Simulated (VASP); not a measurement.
Consider the following.

```
Ge
1.0
    0.00000     2.63514     2.63514
    2.63514     0.00000     2.63514
    2.63514     2.63514     0.00000
Ge
2
Direct
  0.00000   0.00000   0.00000
  0.25000   0.25000   0.25000
```

Level of theory: PBE GGA, VASP's PBE PAW potentials (set 64) (plane waves; VASP). Settings: 500 eV cut-off, 9×9×9 Γ-centred mesh, Gaussian smearing of 0.050 eV, potentials Ge_d.

Question: The ions, cell shape and volume at an external pressure of 30.0 GPa are relaxed. What does this cell relax into?

Answer: 
```
Ge
1.0
    0.00000     2.63296     2.63296
    2.63296     0.00000     2.63296
    2.63296     2.63296     0.00000
Ge
2
Direct
  0.00000   0.00000   0.00000
  0.25000   0.25000   0.25000
```
Space group Fd-3m (227), at a tolerance of 0.03 Å.

Question: How do energy and volume change from the first to the last step?

Answer: The energy (σ→0) changes by +8.4 meV/atom and the volume by -0.2 %, in 3 ionic steps.

The compound is Ge in the diamond structure. This run relaxes it under an external pressure of 30 GPa. Symmetry was kept, so distortions that lower it aren't found. Real germanium turns into the metallic β-tin structure well below this pressure, so the compressed diamond cell is a hypothetical state here, not the stable phase.
